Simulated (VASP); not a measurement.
# GaCNCl₂: screened Coulomb integrals of an active space by constrained RPA

GaCNCl₂, molecule in box, 5 atoms in the cell. PBE, constrained RPA for the effective Coulomb interaction; PAW potentials N_GW, C_GW, Ga_d_GW, Cl_GW (PBE set).

Room added around the molecule (Å): 8; Target states: HOMO-1 to LUMO+1; Empty bands asked for: 426; Cutoff of the response function (eV): 80.

## Input

INCAR.step1:
```
ENCUT = 420
PREC = Accurate
ISMEAR = -1
SIGMA = 0.02
LASPH = True
EDIFF = 1E-7
GGA = PE
ALGO = Normal
NELM = 150
LWAVE = True
LCHARG = False
```

INCAR.step2, as INCAR.step1 but for:
```
- NELM = 150
+ NELM = 40
+ NELMIN = 12
+ NBANDS = 444
+ LOPTICS = True
```

INCAR.step3:
```
ALGO = CRPA ; ENCUT = 420
ENCUTGW = 80 ; GGA = PE
ISMEAR = -1 ; LASPH = True
LCHARG = False ; LOCALIZED_BASIS = BLOCH
LWAVE = False ; NBANDS = 444
NCRPA_BANDS = 17 18 19 20 ; NTARGET_STATES = 17 18 19 20
PREC = Accurate ; PRECFOCK = Fast
SIGMA = 0.02
```

KPOINTS:
```
k-points
0
Gamma
  1 1 1
```

POSCAR:
```
GaCNCl2
1.0
   10.6500000000      0.0000000000      0.0000000000
    0.0000000000     11.5200000000      0.0000000000
    0.0000000000      0.0000000000     11.5600000000
N C Ga Cl
1 1 1 2
Direct
    0.6241831000      0.3474348900      0.6538581300
    0.5851126800      0.3997873300      0.5769723200
    0.5200516500      0.4869140600      0.4488667800
    0.3758169000      0.4161762200      0.3461418700
    0.5933943700      0.6525651100      0.4120069200
```

Commands (each step's output is kept before the next begins):
```
cat potpaw_PBE.64/N_GW/POTCAR potpaw_PBE.64/C_GW/POTCAR potpaw_PBE.64/Ga_d_GW/POTCAR potpaw_PBE.64/Cl_GW/POTCAR > POTCAR
cp INCAR.step1 INCAR
mpirun -np 4 vasp_std > vasp.out
cp INCAR.step2 INCAR
mpirun -np 4 vasp_std > vasp.out
cp INCAR.step3 INCAR
mpirun -np 4 vasp_std > vasp.out
```

## Result

- Screened Coulomb integral, mean over all pairs of target states (eV): 5.86
- Bare Coulomb integral, mean over all pairs (eV): 7.05
- Screened exchange between different states, mean (eV): 0.41
- Bare exchange between different states, mean (eV): 0.76

Target levels:

| Band | Energy (eV) | Occupation |
|---|---|---|
| 17 | -7.99 | 1.00 |
| 18 | -7.89 | 1.00 |
| 19 | -2.92 | 0.00 |
| 20 | -2.35 | 0.00 |

Screened density-density integrals (eV):

| Band | 17 | 18 | 19 | 20 |
|---|---|---|---|---|
| 17 | 6.22 | 6.27 | 5.41 | 5.64 |
| 18 | 6.27 | 7.01 | 5.22 | 5.78 |
| 19 | 5.41 | 5.22 | 6.27 | 5.80 |
| 20 | 5.64 | 5.78 | 5.80 | 6.07 |

Screened exchange integrals (eV):

| Band | 17 | 18 | 19 | 20 |
|---|---|---|---|---|
| 17 | 6.22 | 1.44 | 0.09 | 0.21 |
| 18 | 1.44 | 7.01 | 0.04 | 0.19 |
| 19 | 0.09 | 0.04 | 6.27 | 0.50 |
| 20 | 0.21 | 0.19 | 0.50 | 6.07 |

Bare density-density integrals (eV):

| Band | 17 | 18 | 19 | 20 |
|---|---|---|---|---|
| 17 | 7.65 | 7.83 | 6.14 | 6.65 |
| 18 | 7.83 | 9.21 | 5.73 | 6.94 |
| 19 | 6.14 | 5.73 | 7.65 | 7.02 |
| 20 | 6.65 | 6.94 | 7.02 | 7.62 |

Limits: another level lies only 0.11 eV from the targets, so small changes of the settings can swap it in.

VASP 6.6.1 took 251 s on 4 cores (Intel Xeon Platinum 8488C (Sapphire Rapids)), a shared host.
